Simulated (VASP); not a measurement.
# Ti3Tc (Pm-3m) in VASP: notebook

Ti3Tc is run at these levels: PBEsol; tasks: single point, relaxation of cell and atoms.

Program: VASP 6.6.1. These are calculated values, not measurements. Logs are shortened: lines on timing, memory, paths and dates and some standing lists are left out, and cuts for length are marked.

## Step 1: The cell of the first run

It takes space group Pm-3m (No. 221, cubic). Conventional cell: a = 3.971 Å, b = 3.971 Å, c = 3.971 Å, α = 90.00°, β = 90.00°, γ = 90.00°. Tc (site symmetry m-3m) has 12 Ti at 2.81 Å within 3.7 Å. Ti (site symmetry 4/mmm) has 4 Tc at 2.81 Å and 8 Ti at 2.81 Å within 3.7 Å.

## Step 2: Single point, PBEsol

The input, INCAR:

```
SYSTEM = Ti3Tc
  PREC = Accurate
  ENCUT = 500
  EDIFF = 1E-6
  ISMEAR = 1
  SIGMA = 0.05
  LREAL = .False.
  LASPH = .True.
  NELM = 120
  ALGO = Normal
  ISIF = 2
  LWAVE = .False.
  LCHARG = .True.
  GGA = PS
  LELF = .True.
  LVHAR = .True.
  NBANDS = 32
  GGA_COMPAT = .False.
```

The input, KPOINTS:

```
Automatic mesh
0
Gamma
  5 5 5
  0 0 0
```

The input, POSCAR:

```
Ti3Tc
1.0
    3.9706774880      0.0000000000      0.0000000000
    0.0000000000      3.9706774880      0.0000000000
    0.0000000000      0.0000000000      3.9706774880
Tc Ti
1 3
Direct
    0.0000000000      0.0000000000      0.0000000000
    0.0000000000      0.5000000000      0.5000000000
    0.5000000000      0.0000000000      0.5000000000
    0.5000000000      0.5000000000      0.0000000000
```

Potentials or basis: VASP PAW PBE potentials, release 64 (Tc_pv, Ti_sv).

Launch:

```bash
$ cat potpaw_PBE.64/Tc_pv/POTCAR potpaw_PBE.64/Ti_sv/POTCAR > POTCAR
$ mpirun -np 1 vasp_std > vasp.out
```

OUTCAR:

```text
SYSTEM = Ti3Tc
   PREC = Accurate
   ENCUT = 500
   EDIFF = 1E-6
   ISMEAR = 1
   LREAL = .False.
   LASPH = .True.
   NELM = 120
   ISIF = 2
   GGA = PS

 ion  position               nearest neighbor table
   1  0.000  0.000  0.000-   2 2.81   3 2.81   4 2.81   2 2.81   3 2.81   2 2.81   4 2.81   2 2.81
                             3 2.81   4 2.81   3 2.81   4 2.81
   2  0.000  0.500  0.500-   1 2.81   3 2.81   4 2.81   1 2.81   4 2.81   1 2.81   3 2.81   1 2.81
                             3 2.81   4 2.81   4 2.81   3 2.81
   3  0.500  0.000  0.500-   1 2.81   2 2.81   4 2.81   1 2.81   4 2.81   2 2.81   4 2.81   4 2.81
                             1 2.81   2 2.81   1 2.81   2 2.81
   4  0.500  0.500  0.000-   1 2.81   2 2.81   3 2.81   2 2.81   3 2.81   1 2.81   3 2.81   3 2.81
                             1 2.81   2 2.81   2 2.81   1 2.81

  LATTYP: Found a simple cubic cell.
 ALAT       =     3.9706774880

  Lattice vectors:

 A1 = (   3.9706774880,   0.0000000000,   0.0000000000)
 A2 = (   0.0000000000,   3.9706774880,   0.0000000000)
 A3 = (   0.0000000000,   0.0000000000,   3.9706774880)

Analysis of symmetry for initial positions (statically):
=====================================================================
 Subroutine PRICEL returns:
 Original cell was already a primitive cell.

 Routine SETGRP: Setting up the symmetry group for a
 simple cubic supercell.

 Subroutine GETGRP returns: Found 48 space group operations
 (whereof 48 operations were pure point group operations)
 out of a pool of 48 trial point group operations.

The static configuration has the point symmetry O_h .

Analysis of symmetry for dynamics (positions and initial velocities):
=====================================================================
 Subroutine PRICEL returns:
 Original cell was already a primitive cell.

 Routine SETGRP: Setting up the symmetry group for a
 simple cubic supercell.

 Subroutine GETGRP returns: Found 48 space group operations
 (whereof 48 operations were pure point group operations)
 out of a pool of 48 trial point group operations.

The dynamic configuration has the point symmetry O_h .

 Subroutine INISYM returns: Found 48 space group operations
 (whereof 48 operations are pure point group operations),
 and found     1 'primitive' translations

----------------------------------------------------------------------------------------

                                     Primitive cell

  volume of cell :      62.6028

  direct lattice vectors                    reciprocal lattice vectors
     3.970677488  0.000000000  0.000000000     0.251846191  0.000000000  0.000000000
     0.000000000  3.970677488  0.000000000     0.000000000  0.251846191  0.000000000
     0.000000000  0.000000000  3.970677488     0.000000000  0.000000000  0.251846191

  length of vectors
     3.970677488  3.970677488  3.970677488     0.251846191  0.251846191  0.251846191

  position of ions in fractional coordinates (direct lattice)
     0.000000000  0.000000000  0.000000000
     0.000000000  0.500000000  0.500000000
     0.500000000  0.000000000  0.500000000
     0.500000000  0.500000000  0.000000000

  ion indices of the primitive-cell ions
   primitive index   ion index
                 1           1
                 2           2
                 3           3
                 4           4

----------------------------------------------------------------------------------------

 KPOINTS: Automatic mesh

Automatic generation of k-mesh.
 Grid dimensions read from file:
 generate k-points for:    5    5    5

 Generating k-lattice:

  Cartesian coordinates                     Fractional coordinates (reciprocal lattice)
     0.050369238  0.000000000  0.000000000     0.200000000  0.000000000  0.000000000
     0.000000000  0.050369238  0.000000000     0.000000000  0.200000000  0.000000000
     0.000000000  0.000000000  0.050369238     0.000000000  0.000000000  0.200000000

  Length of vectors
     0.050369238  0.050369238  0.050369238

  Shift w.r.t. Gamma in fractional coordinates (k-lattice)
     0.000000000  0.000000000  0.000000000

 Subroutine IBZKPT returns following result:
 ===========================================

 Found     10 irreducible k-points:

 Following reciprocal coordinates:
            Coordinates               Weight
  0.000000  0.000000  0.000000      1.000000
  0.200000  0.000000  0.000000      6.000000
  0.400000  0.000000  0.000000      6.000000
  0.200000  0.200000  0.000000     12.000000
  0.400000  0.200000  0.000000     24.000000
  0.400000  0.400000  0.000000     12.000000
  0.200000  0.200000  0.200000      8.000000
  0.400000  0.200000  0.200000     24.000000
  0.400000  0.400000  0.200000     24.000000
  0.400000  0.400000  0.400000      8.000000
   k-points           NKPTS =     10   k-points in BZ     NKDIM =     10   number of bands    NBANDS=     32
   number of dos      NEDOS =    301   number of ions     NIONS =      4
   total plane-waves  NPLWV =  27000
   dimension x,y,z NGX =    30 NGY =   30 NGZ =   30
   dimension x,y,z NGXF=    60 NGYF=   60 NGZF=   60
   ions per type =               1   3
   NGX,Y,Z   is equivalent  to a cutoff of  12.56, 12.56, 12.56 a.u.
   NGXF,Y,Z  is equivalent  to a cutoff of  25.12, 25.12, 25.12 a.u.
 SYSTEM =  Ti3Tc
   PREC   = accura    normal or accurate (medium, high low for compatibility)
   ISTART =      0    job   : 0-new  1-cont  2-samecut
   ICHARG =      2    charge: 1-file 2-atom 10-const
   ISPIN  =      1    spin polarized calculation?
   LNONCOLLINEAR =      F non collinear calculations
   LSORBIT =      F    spin-orbit coupling
   LASPH  =      T    aspherical Exc in radial PAW
   ENCUT  =  500.0 eV  36.75 Ry    6.06 a.u.   7.24  7.24  7.24*2*pi/ulx,y,z
   NELM   =    120;   NELMIN=  2; NELMDL= -5     # of ELM steps
   EDIFF  = 0.1E-05   stopping-criterion for ELM
   LREAL  =      F    real-space projection
   EDIFFG = 0.1E-04   stopping-criterion for IOM
   NSW    =      0    number of steps for IOM
   IBRION =     -1    ionic relax: 0-MD 1-quasi-New 2-CG
   NFREE  =      0    steps in history (QN), initial steepest desc. (CG)
   ISIF   =      2    stress and relaxation
   ISYM   =      2    0-nonsym 1-usesym 2-fastsym
   POTIM  = 0.5000    time-step for ionic-motion
   TEBEG  =    0.0;   TEEND  =   0.0 temperature during run
   PSTRESS=    0.0 pullay stress
   NELECT =      49.0000    total number of electrons
   NUPDOWN=      -1.0000    fix difference up-down
   EMIN   =  10.00;   EMAX   =-10.00  energy-range for DOS
   EFERMI =   0.00;   METHOD = LEGACY
   ISMEAR =     1;   SIGMA  =   0.05  broadening in eV -4-tet -1-fermi 0-gaus
   EFERMI_NEDOS =   21; number of points for ismear=-14 and -15
   IALGO  =     38    algorithm
   IMIX   =      4    mixing-type and parameters
     AMIX     =   0.40;   BMIX     =  1.00
     AMIX_MAG =   1.60;   BMIX_MAG =  1.00
  volume/ion in A,a.u.               =      15.65       105.62
  Fermi-wavevector in a.u.,A,eV,Ry     =   1.508721  2.851069 30.970109  2.276239
  Thomas-Fermi vector in A             =   2.619138
   LORBIT       =      0    0 simple, 1 ext, 2 COOP (PROOUT), +10 PAW based schemes
   GGA     = PS    functional components
   LHFCALC =     F    Hartree Fock is set to
   AEXX    =    0.0000 exact exchange contribution
   IVDW    =     0    specifies the selected vdW correction
   LEPSILON=     F    determine dielectric tensor
   LRPA    =     F    only Hartree local field effects (RPA)
 non-spin polarized calculation
 Methfessel and Paxton  Order N= 1 SIGMA  =   0.05
  energy-cutoff  :      500.00
  volume of cell :       62.60
 maximum number of plane-waves:      1599
 NGX is ok and might be reduce to    30
   NGX = 15   NGY = 15   NGZ = 15

 number of electron      48.9999992 magnetization

 Free energy of the ion-electron system (eV)
  ---------------------------------------------------
  ext. energy  EPLUGINS =         0.00000000
  ---------------------------------------------------
  free energy    TOTEN  =       -36.33373956 eV

  energy without entropy =      -36.33424922  energy(sigma->0) =      -36.33390945

 E-fermi :   9.6994     XC(G=0): -12.4605

 val. band max:        9.6178017815   @ k =   0.4000   0.2000   0.0000
 cond. band min:       9.7052679947   @ k =   0.4000   0.2000   0.0000
 fundamental gap:      0.0874662132
 Fermi energy:         9.6993657057

 k-point     1 :       0.0000    0.0000    0.0000
  band No.  band energies     occupation
      1     -46.7100      2.00000
      2     -46.5237      2.00000
      3     -46.5237      2.00000
      4     -28.5943      2.00000
      5     -28.5943      2.00000
      6     -28.5943      2.00000
[... 24 lines left out ...]
     31      13.4044      0.00000
     32      13.4044      0.00000

 k-point     2 :       0.2000    0.0000    0.0000
  band No.  band energies     occupation
      1     -46.6946      2.00000
      2     -46.5395      2.00000
      3     -46.5236      2.00000
      4     -28.5929      2.00000
      5     -28.5918      2.00000
      6     -28.5918      2.00000
[... 24 lines left out ...]
     31      12.8815      0.00000
     32      13.0324      0.00000

 k-point     3 :       0.4000    0.0000    0.0000
  band No.  band energies     occupation
      1     -46.6588      2.00000
      2     -46.5758      2.00000
      3     -46.5232      2.00000
      4     -28.5906      2.00000
      5     -28.5877      2.00000
      6     -28.5877      2.00000
[... 24 lines left out ...]
     31      12.0636      0.00000
     32      12.1910      0.00000

 k-point     4 :       0.2000    0.2000    0.0000
  band No.  band energies     occupation
      1     -46.6803      2.00000
      2     -46.5452      2.00000
      3     -46.5320      2.00000
      4     -28.5964      2.00000
      5     -28.5893      2.00000
      6     -28.5886      2.00000
[... 164 lines left out ...]
     31      11.7240      0.00000
     32      12.1880      0.00000

 k-point     9 :       0.4000    0.4000    0.2000
  band No.  band energies     occupation
      1     -46.6106      2.00000
      2     -46.5793      2.00000
      3     -46.5658      2.00000
      4     -28.6036      2.00000
      5     -28.6017      2.00000
      6     -28.5903      2.00000
[... 24 lines left out ...]
     31      11.1492      0.00000
     32      12.3476      0.00000

 k-point    10 :       0.4000    0.4000    0.4000
  band No.  band energies     occupation
      1     -46.5967      2.00000
      2     -46.5787      2.00000
      3     -46.5787      2.00000
      4     -28.6091      2.00000
      5     -28.6091      2.00000
      6     -28.6045      2.00000
[... 24 lines left out ...]
     31      10.6281     -0.00000
     32      13.1666      0.00000

------------------------ aborting loop because EDIFF is reached ----------------------------------------

  FORCE on cell =-STRESS in cart. coord.  units (eV):
  Direction    XX          YY          ZZ          XY          YZ          ZX
  --------------------------------------------------------------------------------------
  -------------------------------------------------------------------------------------
  Total       -0.1138565     -0.1138565     -0.1138565     -0.0000000      0.0000000      0.0000000
  in kB       -2.9138984     -2.9138984     -2.9138984     -0.0000000      0.0000000      0.0000000
  external PRESSURE =      -2.9138984 kB  Pullay stress =       0.0000000 kB

 VOLUME and BASIS-vectors are now :
 -----------------------------------------------------------------------------
  energy-cutoff  :      500.00
  volume of cell :       62.60
      direct lattice vectors                 reciprocal lattice vectors
     3.970677488  0.000000000  0.000000000     0.251846191  0.000000000  0.000000000
     0.000000000  3.970677488  0.000000000     0.000000000  0.251846191  0.000000000
     0.000000000  0.000000000  3.970677488     0.000000000  0.000000000  0.251846191

 POSITION                                       TOTAL-FORCE (eV/Angst)
 -----------------------------------------------------------------------------------
      0.00000      0.00000      0.00000         0.000000      0.000000      0.000000
      0.00000      1.98534      1.98534         0.000000      0.000000      0.000000
      1.98534      0.00000      1.98534         0.000000      0.000000      0.000000
      1.98534      1.98534      0.00000         0.000000      0.000000      0.000000
 -----------------------------------------------------------------------------------
    total drift:                                0.000000      0.000000     -0.000000

  FREE ENERGIE OF THE ION-ELECTRON SYSTEM (eV)
  ---------------------------------------------------
  free  energy   TOTEN  =       -36.3337395604 eV

  energy  without entropy=      -36.3342492203  energy(sigma->0) =      -36.33390945
```

Wall time 16 s (1 thread of Intel Xeon 8481C, shared host); peak memory 0.17 GiB.

Results:

| Item | Value |
| --- | --- |
| Free energy | -36.3337 eV |
| Pressure | -0.3 GPa |
| Band gap on the k mesh | zero (an odd number of electrons rules out a gap without spin polarisation) |

Levels at points of the mesh, in eV from the Fermi level:
```
           k point  band 22  band 23  band 24  band 25  band 26  band 27
(0.00, 0.00, 0.00)    -2.87     0.39     0.39     0.39     2.28     2.28
```

Caveat: the PAW data sets were made with another functional, which shifts forces and pressure a little.

(Continued in part 2 of 2.)

The gap in the log of VASP goes by the Fermi energy; the results here count the filled bands.